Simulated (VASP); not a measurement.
All values below come from PBE GGA, VASP's PBE PAW potentials (set 64) (plane waves; VASP).

VASP input:

POSCAR:
```
GaAs
1
    0.0000000000     5.6500000000     5.6500000000
    5.6500000000     0.0000000000     5.6500000000
    5.6500000000     5.6500000000     0.0000000000
Ga As
8 8
Direct
  0.0000000000   0.0000000000   0.0000000000
  0.0000000000   0.0000000000   0.5000000000
  0.0000000000   0.5000000000   0.0000000000
  0.0000000000   0.5000000000   0.5000000000
  0.5000000000   0.0000000000   0.0000000000
  0.5000000000   0.0000000000   0.5000000000
  0.5000000000   0.5000000000   0.0000000000
  0.5000000000   0.5000000000   0.5000000000
  0.1250000000   0.1250000000   0.1250000000
  0.1250000000   0.1250000000   0.6250000000
  0.1250000000   0.6250000000   0.1250000000
  0.1250000000   0.6250000000   0.6250000000
  0.6250000000   0.1250000000   0.1250000000
  0.6250000000   0.1250000000   0.6250000000
  0.6250000000   0.6250000000   0.1250000000
  0.6250000000   0.6250000000   0.6250000000
```

File KPOINTS:
```
Automatic mesh
0
G
 1 1 1
0 0 0
```

### INCAR
```
! general
SYSTEM      = GaAs
PREC        = Normal
ENCUT       = 300
LREAL       = Auto   ! projection in real space or not
ISYM        = 0

! electronic loop
EDIFF       = 1E-5   ! SCF stop (eV)
NELM        = 100   ! most electronic steps
NELMIN      = 4
ALGO        = Fast

! smearing
ISMEAR      = -1   ! Fermi-Dirac
SIGMA       = 0.0259   ! width (eV)

! functional
GGA         = PE   ! PBE

! ions
IBRION      = 0   ! molecular dynamics
NSW         = 50   ! most ionic steps
ISIF        = 2
POTIM       = 1   ! step
TEBEG       = 300
TEEND       = 300
MDALGO      = 2
SMASS       = 0
RANDOM_SEED = 181094 0 0

! output
LWAVE       = F
LCHARG      = F
```

POTCAR, in this order: Ga_d As (PBE.64 set). Program: vasp_gam.

The run wrote:

File OSZICAR:
```
...
       N       E                     dE             d eps       ncg     rms          rms(c)
DAV:   1    -0.456991913156E+02    0.28607E-01   -0.52631E-04   226   0.383E-01    0.361E-03
RMM:   2    -0.456992129533E+02   -0.21638E-04   -0.22390E-04   194   0.463E-02    0.131E-03
RMM:   3    -0.456992174629E+02   -0.45095E-05   -0.45666E-05   127   0.225E-02    0.133E-03
RMM:   4    -0.456992180296E+02   -0.56670E-06   -0.77048E-06    97   0.153E-02
     36 T=   386. E= -.45873130E+02 F= -.45699218E+02 E0= -.45691605E+02  EK= 0.74926E+00 SP= -.10E+01 SK= 0.91E-01
       N       E                     dE             d eps       ncg     rms          rms(c)
DAV:   1    -0.456717001691E+02    0.27517E-01   -0.59290E-04   196   0.394E-01    0.311E-03
RMM:   2    -0.456717236255E+02   -0.23456E-04   -0.24084E-04   197   0.508E-02    0.154E-03
RMM:   3    -0.456717287666E+02   -0.51412E-05   -0.52771E-05   154   0.231E-02    0.165E-03
RMM:   4    -0.456717297671E+02   -0.10004E-05   -0.10995E-05   100   0.158E-02
     37 T=   406. E= -.45873200E+02 F= -.45671730E+02 E0= -.45663508E+02  EK= 0.78637E+00 SP= -.11E+01 SK= 0.76E-01
       N       E                     dE             d eps       ncg     rms          rms(c)
DAV:   1    -0.456455753052E+02    0.26153E-01   -0.29757E-04   236   0.400E-01    0.289E-03
RMM:   2    -0.456455925243E+02   -0.17219E-04   -0.17883E-04   186   0.412E-02    0.203E-03
RMM:   3    -0.456455948726E+02   -0.23483E-05   -0.32882E-05   128   0.213E-02    0.169E-03
RMM:   4    -0.456455956708E+02   -0.79821E-06   -0.93498E-06   101   0.151E-02
     38 T=   423. E= -.45873290E+02 F= -.45645596E+02 E0= -.45636800E+02  EK= 0.82085E+00 SP= -.11E+01 SK= 0.59E-01
       N       E                     dE             d eps       ncg     rms          rms(c)
DAV:   1    -0.456210523913E+02    0.24542E-01   -0.40906E-04   236   0.411E-01    0.491E-03
RMM:   2    -0.456210784745E+02   -0.26083E-04   -0.27143E-04   194   0.466E-02    0.158E-03
RMM:   3    -0.456210827175E+02   -0.42430E-05   -0.53688E-05   147   0.246E-02    0.109E-03
RMM:   4    -0.456210836106E+02   -0.89307E-06   -0.97699E-06   102   0.152E-02
     39 T=   439. E= -.45873404E+02 F= -.45621084E+02 E0= -.45611760E+02  EK= 0.85090E+00 SP= -.11E+01 SK= 0.42E-01
       N       E                     dE             d eps       ncg     rms          rms(c)
DAV:   1    -0.455984205903E+02    0.22662E-01   -0.78995E-04   236   0.408E-01    0.373E-03
RMM:   2    -0.455984465521E+02   -0.25962E-04   -0.26732E-04   198   0.506E-02    0.128E-03
RMM:   3    -0.455984526943E+02   -0.61422E-05   -0.60941E-05   147   0.233E-02    0.161E-03
RMM:   4    -0.455984536053E+02   -0.91094E-06   -0.90181E-06    99   0.148E-02
     40 T=   451. E= -.45873527E+02 F= -.45598454E+02 E0= -.45588660E+02  EK= 0.87470E+00 SP= -.12E+01 SK= 0.27E-01
       N       E                     dE             d eps       ncg     rms          rms(c)
DAV:   1    -0.455778408214E+02    0.20612E-01   -0.61544E-04   232   0.412E-01    0.517E-03
RMM:   2    -0.455779210272E+02   -0.80206E-04   -0.81583E-04   203   0.653E-02    0.304E-03
RMM:   3    -0.455779354293E+02   -0.14402E-04   -0.14676E-04   177   0.331E-02    0.264E-03
RMM:   4    -0.455779379219E+02   -0.24926E-05   -0.29543E-05   123   0.186E-02
     41 T=   459. E= -.45873626E+02 F= -.45577938E+02 E0= -.45567741E+02  EK= 0.89072E+00 SP= -.12E+01 SK= 0.14E-01
       N       E                     dE             d eps       ncg     rms          rms(c)
DAV:   1    -0.455596835793E+02    0.18252E-01   -0.21813E-03   220   0.425E-01    0.651E-03
RMM:   2    -0.455597333880E+02   -0.49809E-04   -0.50951E-04   207   0.732E-02    0.215E-03
RMM:   3    -0.455597421606E+02   -0.87726E-05   -0.10522E-04   168   0.308E-02    0.255E-03
RMM:   4    -0.455597432634E+02   -0.11029E-05   -0.13801E-05   102   0.185E-02
     42 T=   463. E= -.45873678E+02 F= -.45559743E+02 E0= -.45549206E+02  EK= 0.89783E+00 SP= -.12E+01 SK= 0.55E-02
       N       E                     dE             d eps       ncg     rms          rms(c)
DAV:   1    -0.455439386275E+02    0.15804E-01   -0.76215E-04   232   0.416E-01    0.588E-03
RMM:   2    -0.455440065088E+02   -0.67881E-04   -0.69659E-04   206   0.651E-02    0.229E-03
RMM:   3    -0.455440198316E+02   -0.13323E-04   -0.13624E-04   180   0.319E-02    0.205E-03
RMM:   4    -0.455440222528E+02   -0.24212E-05   -0.31353E-05   128   0.192E-02
     43 T=   462. E= -.45873674E+02 F= -.45544022E+02 E0= -.45533226E+02  EK= 0.89546E+00 SP= -.12E+01 SK= 0.77E-03
       N       E                     dE             d eps       ncg     rms          rms(c)
DAV:   1    -0.455308288845E+02    0.13191E-01   -0.32450E-03   224   0.413E-01    0.735E-03
RMM:   2    -0.455308755588E+02   -0.46674E-04   -0.47858E-04   201   0.704E-02    0.288E-03
RMM:   3    -0.455308841862E+02   -0.86274E-05   -0.97401E-05   176   0.310E-02    0.302E-03
RMM:   4    -0.455308855050E+02   -0.13189E-05   -0.16200E-05   103   0.180E-02
     44 T=   456. E= -.45873638E+02 F= -.45530886E+02 E0= -.45519894E+02  EK= 0.88371E+00 SP= -.12E+01 SK= 0.30E-03
       N       E                     dE             d eps       ncg     rms          rms(c)
DAV:   1    -0.455203491681E+02    0.10535E-01   -0.12227E-03   220   0.418E-01    0.629E-03
RMM:   2    -0.455203788376E+02   -0.29670E-04   -0.31155E-04   199   0.591E-02    0.239E-03
RMM:   3    -0.455203854296E+02   -0.65919E-05   -0.67128E-05   156   0.263E-02    0.164E-03
RMM:   4    -0.455203863992E+02   -0.96966E-06   -0.10658E-05   101   0.158E-02
     45 T=   445. E= -.45873575E+02 F= -.45520386E+02 E0= -.45509266E+02  EK= 0.86336E+00 SP= -.12E+01 SK= 0.36E-02
       N       E                     dE             d eps       ncg     rms          rms(c)
DAV:   1    -0.455124935127E+02    0.78919E-02   -0.59725E-04   220   0.395E-01    0.319E-03
RMM:   2    -0.455125170191E+02   -0.23506E-04   -0.24142E-04   193   0.500E-02    0.179E-03
RMM:   3    -0.455125192108E+02   -0.21916E-05   -0.46766E-05   137   0.261E-02    0.166E-03
RMM:   4    -0.455125200403E+02   -0.82957E-06   -0.95870E-06   105   0.169E-02
     46 T=   431. E= -.45873481E+02 F= -.45512520E+02 E0= -.45501343E+02  EK= 0.83576E+00 SP= -.12E+01 SK= 0.99E-02
       N       E                     dE             d eps       ncg     rms          rms(c)
DAV:   1    -0.455072150979E+02    0.53041E-02   -0.19854E-04   228   0.389E-01    0.264E-03
RMM:   2    -0.455072302054E+02   -0.15108E-04   -0.15711E-04   186   0.389E-02    0.139E-03
RMM:   3    -0.455072317677E+02   -0.15623E-05   -0.28646E-05   123   0.213E-02    0.124E-03
RMM:   4    -0.455072323988E+02   -0.63111E-06   -0.82216E-06    99   0.139E-02
     47 T=   414. E= -.45873371E+02 F= -.45507232E+02 E0= -.45496056E+02  EK= 0.80262E+00 SP= -.12E+01 SK= 0.18E-01
       N       E                     dE             d eps       ncg     rms          rms(c)
DAV:   1    -0.455043857254E+02    0.28460E-02   -0.20227E-04   240   0.380E-01    0.369E-03
RMM:   2    -0.455044223293E+02   -0.36604E-04   -0.37639E-04   192   0.463E-02    0.142E-03
RMM:   3    -0.455044291641E+02   -0.68348E-05   -0.73669E-05   148   0.240E-02    0.133E-03
RMM:   4    -0.455044302492E+02   -0.10851E-05   -0.16058E-05   119   0.172E-02
     48 T=   395. E= -.45873268E+02 F= -.45504430E+02 E0= -.45493313E+02  EK= 0.76578E+00 SP= -.12E+01 SK= 0.27E-01
       N       E                     dE             d eps       ncg     rms          rms(c)
DAV:   1    -0.455039519402E+02    0.47722E-03   -0.13789E-03   224   0.372E-01    0.603E-03
RMM:   2    -0.455039786255E+02   -0.26685E-04   -0.27400E-04   195   0.548E-02    0.196E-03
RMM:   3    -0.455039835319E+02   -0.49064E-05   -0.51173E-05   152   0.232E-02    0.208E-03
RMM:   4    -0.455039844823E+02   -0.95048E-06   -0.10842E-05    97   0.151E-02
     49 T=   375. E= -.45873193E+02 F= -.45503984E+02 E0= -.45492977E+02  EK= 0.72709E+00 SP= -.11E+01 SK= 0.35E-01
       N       E                     dE             d eps       ncg     rms          rms(c)
DAV:   1    -0.455057234247E+02   -0.17399E-02   -0.83313E-04   220   0.369E-01    0.346E-03
RMM:   2    -0.455057494158E+02   -0.25991E-04   -0.26603E-04   193   0.536E-02    0.169E-03
RMM:   3    -0.455057540460E+02   -0.46302E-05   -0.56807E-05   150   0.261E-02    0.176E-03
RMM:   4    -0.455057549279E+02   -0.88192E-06   -0.96233E-06   100   0.155E-02
     50 T=   355. E= -.45873147E+02 F= -.45505755E+02 E0= -.45494901E+02  EK= 0.68821E+00 SP= -.11E+01 SK= 0.43E-01
```

OUTCAR:
```
------------------------ aborting loop because EDIFF is reached ----------------------------------------
  FORCE on cell =-STRESS in cart. coord.  units (eV):
  Direction    XX          YY          ZZ          XY          YZ          ZX
  --------------------------------------------------------------------------------------
  Total       23.4704907     24.3055809     23.2307420      0.4312371     -1.3056350      0.7073863
  in kB      104.2455229    107.9546237    103.1806656      1.9153643     -5.7990525      3.1418967
  external PRESSURE =     105.1269374 kB  Pullay stress =       0.0000000 kB
  kinetic pressure (ideal gas correction) =      2.10 kB
  total pressure  =    107.22 kB
  Total+kin.   105.901     110.289     105.480       1.846      -4.442       3.123
  volume of cell :      360.72
      direct lattice vectors                 reciprocal lattice vectors
     0.000000000  5.650000000  5.650000000    -0.088495575  0.088495575  0.088495575
     5.650000000  0.000000000  5.650000000     0.088495575 -0.088495575  0.088495575
     5.650000000  5.650000000  0.000000000     0.088495575  0.088495575 -0.088495575
 POSITION                                       TOTAL-FORCE (eV/Angst)
 -----------------------------------------------------------------------------------
     11.17266     11.24927     11.21338         1.852643     -0.123168     -0.094917
      2.79144      2.89444      0.10435         0.149455     -0.763472     -0.640826
      2.84244      5.57191      8.39839        -1.297793      0.801735      0.719495
      5.60566      2.89771      2.83271        -0.084027     -0.116328      0.184597
     11.14591      8.42295      8.38827         0.912609      0.209862      0.469333
      8.44616      5.74142      8.48964         0.192825     -0.889419      0.590953
      8.64210      8.35326      5.74737        -0.825529      0.645527     -0.901335
      5.78359      5.72205      5.75721        -0.386539     -0.344318     -0.862583
      1.38224      1.43991      1.44662        -0.399697     -0.475780     -0.519443
      4.26700      4.29074      1.38398        -0.844742      0.527820      0.511676
      4.28517      1.29956      4.12147        -0.459417      0.469888      0.119287
      7.01446      4.20611      4.24661         0.473428      0.280885      0.412692
      1.36065      4.12082      4.10895         0.451377     -0.099303      0.368040
      4.36958      7.00350      4.28607        -0.894127      0.147929      0.210012
      4.26804      4.37940      7.06139         0.236065     -0.789133     -0.714526
      7.01804      7.15716      7.16924         0.920594      0.509777      0.147001
 -----------------------------------------------------------------------------------
    total drift:                               -0.002875     -0.007499     -0.000545
  FREE ENERGIE OF THE ION-ELECTRON SYSTEM (eV)
  ---------------------------------------------------
  free  energy   TOTEN  =       -45.5057549279 eV

  energy  without entropy=      -45.4840470216  energy(sigma->0) =      -45.49490097
  ENERGY OF THE ELECTRON-ION-THERMOSTAT SYSTEM (eV)
  ---------------------------------------------------
% ion-electron   TOTEN  =       -45.505755  see above
  kinetic energy EKIN   =         0.688209
  kin. lattice  EKIN_LAT=         0.000000  (temperature  354.95 K)
  nose potential ES     =        -1.098263
  nose kinetic   EPS    =         0.042662
  ---------------------------------------------------
  total energy   ETOTAL =       -45.873147 eV
```
(Selected blocks of OUTCAR.)

CONTCAR:
```
GaAs
   1.00000000000000
     0.0000000000000000    5.6500000000000004    5.6500000000000004
     5.6500000000000004    0.0000000000000000    5.6500000000000004
     5.6500000000000004    5.6500000000000004    0.0000000000000000
  Ga              As
     8     8
Direct
    -0.0008852130577964   -0.0144452896209895   -0.0080931892021264
     0.0183495377150079    0.0001190794656719    0.4939403978142711
    -0.0152332288651943    0.5016734592289652    0.0014126831509678
     0.0110404164408716    0.4903244369094616    0.5018286516680438
     0.5013557677450755   -0.0167053840364055   -0.0105675240749847
     0.5119377042456518   -0.0093471987559863    0.5042421246651848
     0.4830560856641625    0.5341776992143311   -0.0046031510385800
     0.5040408549938337    0.5149336131906068    0.5087107728940073
     0.1331231336697174    0.1229159207177337    0.1217275982865542
     0.1245764960297712    0.1203751476929550    0.6348469150786549
     0.1005183636791724    0.6289456208925321    0.1294922200632185
     0.1272795273296009    0.6243328099495120    0.6171639704924731
     0.6078865385328210    0.1193612899636227    0.1214624028463990
     0.6123884141337530    0.1462076111880800    0.6271698223229165
     0.6347563209158128    0.6150465178799781    0.1403593890434782
     0.6467573114123399    0.6221353512415477    0.6199958499714417
```

At this cut-off the stress carries a Pulay error, which pulls relaxed volumes low.

The cell is a supercell, built from GaAs (zinc blende). Its lattice is the typed one, not relaxed at this level.
